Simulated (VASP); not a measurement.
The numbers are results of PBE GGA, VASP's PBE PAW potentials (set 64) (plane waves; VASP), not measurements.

VASP ran on this input.

**POSCAR**
```
Ag(211) slab
1
    7.1836338100     0.0000000000     0.0000000000
    0.0000000000     2.9327064093    -0.0000000000
   -0.0000000000    -0.0000000000    25.3699724649
Ag
12
Direct
  0.6666670000   0.2500000000   0.3164640000
  1.0000000000   0.7500000000   0.3498340000
  0.3333330000   0.2500000000   0.3832050000
  0.6666670000   0.7500000000   0.4165750000
  1.0000000000   0.2500000000   0.4499450000
  0.3333330000   0.7500000000   0.4833150000
  0.6666670000   0.2500000000   0.5166850000
  0.0000000000   0.7500000000   0.5500550000
  0.3333330000   0.2500000000   0.5834250000
  0.6666670000   0.7500000000   0.6167950000
  0.0000000000   0.2500000000   0.6501660000
  0.3333330000   0.7500000000   0.6835360000
```

KPOINTS:
```
Automatic mesh
0
Gamma
4 9 1
0 0 0
```

INCAR:
```
SYSTEM = Ag(211) slab
PREC = Normal
ENCUT = 400
EDIFF = 1E-5
NELM = 100
ALGO = Normal
LREAL = .FALSE.
LASPH = .TRUE.
ISMEAR = 1
SIGMA = 0.1
GGA = PE
LMAXMIX = 4
LWAVE = .TRUE.
LCHARG = .FALSE.
NELMIN = 4
LDIPOL = .TRUE.
IDIPOL = 3
DIPOL = 0.5 0.5 0.5
IBRION = 2
ISIF = 2
NSW = 50
EDIFFG = -0.03
```

POTCAR, in this order: Ag (PBE.64 set). Program: vasp_std.

What VASP printed:

File OSZICAR:
```
...
DAV:  11    -0.304080109303E+02    0.12016E-03   -0.37702E-04  2559   0.764E-02    0.268E-02
DAV:  12    -0.304079822296E+02    0.28701E-04   -0.59101E-05  2361   0.290E-02    0.157E-02
DAV:  13    -0.304080415193E+02   -0.59290E-04   -0.49062E-05  1944   0.276E-02    0.964E-03
DAV:  14    -0.304081832270E+02   -0.14171E-03   -0.16975E-05  1598   0.155E-02    0.472E-03
DAV:  15    -0.304083265088E+02   -0.14328E-03   -0.16056E-05  1550   0.873E-03    0.322E-03
DAV:  16    -0.304083986211E+02   -0.72112E-04   -0.53586E-06  1485   0.868E-03    0.221E-03
DAV:  17    -0.304084206558E+02   -0.22035E-04   -0.19711E-06  1488   0.598E-03    0.111E-03
DAV:  18    -0.304084362638E+02   -0.15608E-04   -0.88951E-07  1500   0.233E-03    0.857E-04
DAV:  19    -0.304084426549E+02   -0.63911E-05   -0.87112E-07  1502   0.267E-03
   1 F= -.30408443E+02 E0= -.30407157E+02  d E =-.304084E+02
       N       E                     dE             d eps       ncg     rms          rms(c)
DAV:   1    -0.304191229985E+02   -0.10687E-01   -0.50107E+00  2370   0.710E+00    0.112E-01
DAV:   2    -0.304221150378E+02   -0.29920E-02   -0.30689E-02  2577   0.877E-01    0.103E-01
DAV:   3    -0.304221008971E+02    0.14141E-04   -0.58377E-04  2592   0.120E-01    0.661E-02
DAV:   4    -0.304220582855E+02    0.42612E-04   -0.10288E-04  2518   0.497E-02    0.364E-02
DAV:   5    -0.304220647630E+02   -0.64775E-05   -0.53485E-05  2367   0.337E-02
   2 F= -.30422065E+02 E0= -.30420731E+02  d E =-.136221E-01
       N       E                     dE             d eps       ncg     rms          rms(c)
DAV:   1    -0.304204938382E+02    0.15644E-02   -0.45296E+01  2370   0.214E+01    0.383E-01
DAV:   2    -0.304480246421E+02   -0.27531E-01   -0.28336E-01  2500   0.267E+00    0.322E-01
DAV:   3    -0.304479018860E+02    0.12276E-03   -0.55479E-03  2571   0.387E-01    0.194E-01
DAV:   4    -0.304474861792E+02    0.41571E-03   -0.96967E-04  2506   0.161E-01    0.997E-02
DAV:   5    -0.304474973339E+02   -0.11155E-04   -0.36293E-04  2503   0.973E-02    0.248E-02
DAV:   6    -0.304474801531E+02    0.17181E-04   -0.35441E-05  2101   0.280E-02    0.161E-02
DAV:   7    -0.304474780713E+02    0.20818E-05   -0.16166E-05  1507   0.177E-02
   3 F= -.30447478E+02 E0= -.30446068E+02  d E =-.390354E-01
       N       E                     dE             d eps       ncg     rms          rms(c)
DAV:   1    -0.303021075505E+02    0.14537E+00   -0.18411E+02  2370   0.436E+01    0.988E-01
DAV:   2    -0.304179435526E+02   -0.11584E+00   -0.11947E+00  2512   0.549E+00    0.704E-01
DAV:   3    -0.304171421110E+02    0.80144E-03   -0.24325E-02  2591   0.847E-01    0.393E-01
DAV:   4    -0.304155548529E+02    0.15873E-02   -0.40787E-03  2529   0.359E-01    0.189E-01
DAV:   5    -0.304155668060E+02   -0.11953E-04   -0.10967E-03  2556   0.192E-01    0.404E-02
DAV:   6    -0.304155117286E+02    0.55077E-04   -0.14120E-04  2533   0.593E-02    0.261E-02
DAV:   7    -0.304155113067E+02    0.42195E-06   -0.53908E-05  2483   0.324E-02
   4 F= -.30415511E+02 E0= -.30414274E+02  d E =-.706865E-02
       N       E                     dE             d eps       ncg     rms          rms(c)
DAV:   1    -0.303857658368E+02    0.29746E-01   -0.11418E+02  2370   0.344E+01    0.603E-01
DAV:   2    -0.304523600957E+02   -0.66594E-01   -0.67857E-01  2543   0.414E+00    0.574E-01
DAV:   3    -0.304520725258E+02    0.28757E-03   -0.12207E-02  2583   0.511E-01    0.402E-01
DAV:   4    -0.304506907608E+02    0.13818E-02   -0.26308E-03  2521   0.267E-01    0.215E-01
DAV:   5    -0.304506423831E+02    0.48378E-04   -0.12369E-03  2511   0.191E-01    0.561E-02
DAV:   6    -0.304506124154E+02    0.29968E-04   -0.74637E-05  2514   0.512E-02    0.418E-02
DAV:   7    -0.304505978058E+02    0.14610E-04   -0.73775E-05  2546   0.396E-02    0.948E-03
DAV:   8    -0.304505987975E+02   -0.99174E-06   -0.41266E-06  1374   0.104E-02
   5 F= -.30450599E+02 E0= -.30449194E+02  d E =-.421561E-01
       N       E                     dE             d eps       ncg     rms          rms(c)
DAV:   1    -0.304540717463E+02   -0.34739E-02   -0.60913E+00  2370   0.800E+00    0.103E-01
DAV:   2    -0.304574096879E+02   -0.33379E-02   -0.33797E-02  2503   0.940E-01    0.756E-02
DAV:   3    -0.304573477140E+02    0.61974E-04   -0.56438E-04  2634   0.122E-01    0.572E-02
DAV:   4    -0.304572783818E+02    0.69332E-04   -0.12849E-04  2529   0.527E-02    0.217E-02
DAV:   5    -0.304572756938E+02    0.26880E-05   -0.53140E-05  2419   0.303E-02
   6 F= -.30457276E+02 E0= -.30455964E+02  d E =-.667690E-02
       N       E                     dE             d eps       ncg     rms          rms(c)
DAV:   1    -0.304490216613E+02    0.82567E-02   -0.24978E+01  2370   0.162E+01    0.224E-01
DAV:   2    -0.304627881358E+02   -0.13766E-01   -0.13933E-01  2510   0.190E+00    0.151E-01
DAV:   3    -0.304625272036E+02    0.26093E-03   -0.23321E-03  2611   0.248E-01    0.113E-01
DAV:   4    -0.304622552434E+02    0.27196E-03   -0.55432E-04  2529   0.113E-01    0.385E-02
DAV:   5    -0.304622495843E+02    0.56591E-05   -0.15944E-04  2541   0.577E-02    0.126E-02
DAV:   6    -0.304622486620E+02    0.92226E-06   -0.55446E-06  1395   0.123E-02
   7 F= -.30462249E+02 E0= -.30461157E+02  d E =-.116499E-01
       N       E                     dE             d eps       ncg     rms          rms(c)
DAV:   1    -0.304611347635E+02    0.11148E-02   -0.96556E+00  2370   0.100E+01    0.128E-01
DAV:   2    -0.304666088645E+02   -0.54741E-02   -0.55725E-02  2489   0.120E+00    0.114E-01
DAV:   3    -0.304665275728E+02    0.81292E-04   -0.10129E-03  2642   0.167E-01    0.809E-02
DAV:   4    -0.304663971563E+02    0.13042E-03   -0.19567E-04  2497   0.609E-02    0.420E-02
DAV:   5    -0.304663885208E+02    0.86355E-05   -0.16428E-04  2503   0.449E-02    0.128E-02
DAV:   6    -0.304663872600E+02    0.12608E-05   -0.41336E-06  1409   0.121E-02
   8 F= -.30466387E+02 E0= -.30465489E+02  d E =-.413860E-02
       N       E                     dE             d eps       ncg     rms          rms(c)
DAV:   1    -0.304570273264E+02    0.93612E-02   -0.19290E+01  2370   0.142E+01    0.190E-01
DAV:   2    -0.304679958392E+02   -0.10969E-01   -0.11171E-01  2496   0.170E+00    0.162E-01
DAV:   3    -0.304678235521E+02    0.17229E-03   -0.20193E-03  2663   0.235E-01    0.113E-01
DAV:   4    -0.304675564649E+02    0.26709E-03   -0.44132E-04  2521   0.915E-02    0.540E-02
DAV:   5    -0.304675447923E+02    0.11673E-04   -0.25837E-04  2518   0.575E-02    0.166E-02
DAV:   6    -0.304675422224E+02    0.25699E-05   -0.79123E-06  1504   0.149E-02
   9 F= -.30467542E+02 E0= -.30466917E+02  d E =-.529356E-02
       N       E                     dE             d eps       ncg     rms          rms(c)
DAV:   1    -0.304670152615E+02    0.52953E-03   -0.14386E+00  2384   0.388E+00    0.460E-02
DAV:   2    -0.304678181877E+02   -0.80293E-03   -0.81693E-03  2447   0.461E-01    0.455E-02
DAV:   3    -0.304678066186E+02    0.11569E-04   -0.14513E-04  2628   0.599E-02    0.343E-02
DAV:   4    -0.304677847787E+02    0.21840E-04   -0.24091E-05  1580   0.212E-02    0.199E-02
DAV:   5    -0.304677812134E+02    0.35653E-05   -0.42037E-05  2378   0.236E-02
  10 F= -.30467781E+02 E0= -.30467083E+02  d E =-.553255E-02
       N       E                     dE             d eps       ncg     rms          rms(c)
DAV:   1    -0.304678820238E+02   -0.97245E-04   -0.16793E+00  2370   0.422E+00    0.560E-02
DAV:   2    -0.304688042357E+02   -0.92221E-03   -0.93729E-03  2462   0.495E-01    0.448E-02
DAV:   3    -0.304687877469E+02    0.16489E-04   -0.14906E-04  2662   0.561E-02    0.321E-02
DAV:   4    -0.304687702038E+02    0.17543E-04   -0.47814E-05  2444   0.303E-02    0.105E-02
DAV:   5    -0.304687712286E+02   -0.10248E-05   -0.78236E-06  1332   0.175E-02
  11 F= -.30468771E+02 E0= -.30468136E+02  d E =-.990015E-03
```

### OUTCAR
```
------------------------ aborting loop because EDIFF is reached ----------------------------------------
  FORCE on cell =-STRESS in cart. coord.  units (eV):
  Direction    XX          YY          ZZ          XY          YZ          ZX
  --------------------------------------------------------------------------------------
  Total       -1.2140444     -2.2309859     -0.6838489      0.0000000      0.0000000     -0.0357671
  in kB       -3.6392541     -6.6876671     -2.0499251      0.0000000      0.0000000     -0.1072166
  external PRESSURE =      -4.1256154 kB  Pullay stress =       0.0000000 kB
  volume of cell :      534.48
      direct lattice vectors                 reciprocal lattice vectors
     7.183633810  0.000000000  0.000000000     0.139205314  0.000000000  0.000000000
     0.000000000  2.932706409  0.000000000     0.000000000  0.340981967  0.000000000
     0.000000000  0.000000000 25.369972465     0.000000000  0.000000000  0.039416677
 POSITION                                       TOTAL-FORCE (eV/Angst)
 -----------------------------------------------------------------------------------
      4.82628      0.73318      8.17605        -0.011739     -0.000000     -0.005600
      0.00432      2.19953      8.91745         0.005070     -0.000000      0.006951
      2.36354      0.73318      9.67799         0.006769      0.000000      0.007543
      4.73600      2.19953     10.60894         0.018521     -0.000000      0.008107
      7.18015      0.73318     11.42374        -0.006892     -0.000000      0.012650
      2.38409      2.19953     12.25995         0.004290     -0.000000     -0.011843
      4.79955      0.73318     13.11002        -0.004290     -0.000000      0.011843
      0.00349      2.19953     13.94623         0.006892      0.000000     -0.012650
      2.44764      0.73318     14.76103        -0.018521     -0.000000     -0.008107
      4.82010      2.19953     15.69198        -0.006769     -0.000000     -0.007543
      7.17931      0.73318     16.45253        -0.005070     -0.000000     -0.006951
      2.35735      2.19953     17.19392         0.011739     -0.000000      0.005600
 -----------------------------------------------------------------------------------
    total drift:                                0.000000      0.000000      0.000000
  FREE ENERGIE OF THE ION-ELECTRON SYSTEM (eV)
  ---------------------------------------------------
  free  energy   TOTEN  =       -30.4687712286 eV

  energy  without entropy=      -30.4668659413  energy(sigma->0) =      -30.46813613

 reached required accuracy - stopping structural energy minimisation
```
(Selected blocks of OUTCAR.)

### CONTCAR
```
Ag(211) slab
   1.00000000000000
     7.1836338099999999    0.0000000000000000    0.0000000000000000
     0.0000000000000000    2.9327064093000001    0.0000000000000000
     0.0000000000000000    0.0000000000000000   25.3699724648999982
  Ag
    12
Direct
     0.6718443469568544    0.2500000000000000    0.3222728508419072
     0.0006015000438703    0.7500000000000000    0.3514961062131239
     0.3290169380255582    0.2500000000000000    0.3814742063089565
     0.6592761748989138    0.7500000000000000    0.4181692512525436
     0.9995145721137655    0.2500000000000000    0.4502857790496578
     0.3318776456881079    0.7500000000000000    0.4832463984401420
     0.6681223543118920    0.2500000000000000    0.5167536015598581
     0.0004854278862345    0.7500000000000000    0.5497142209503423
     0.3407238251010863    0.2500000000000000    0.5818307487474564
     0.6709830619744417    0.7500000000000000    0.6185257936910435
     0.9993984999561297    0.2500000000000000    0.6485038937868761
     0.3281556530431458    0.7500000000000000    0.6777271491580927
```

The cell is a thin slab with vacuum, built from Ag (fcc): (211) face.
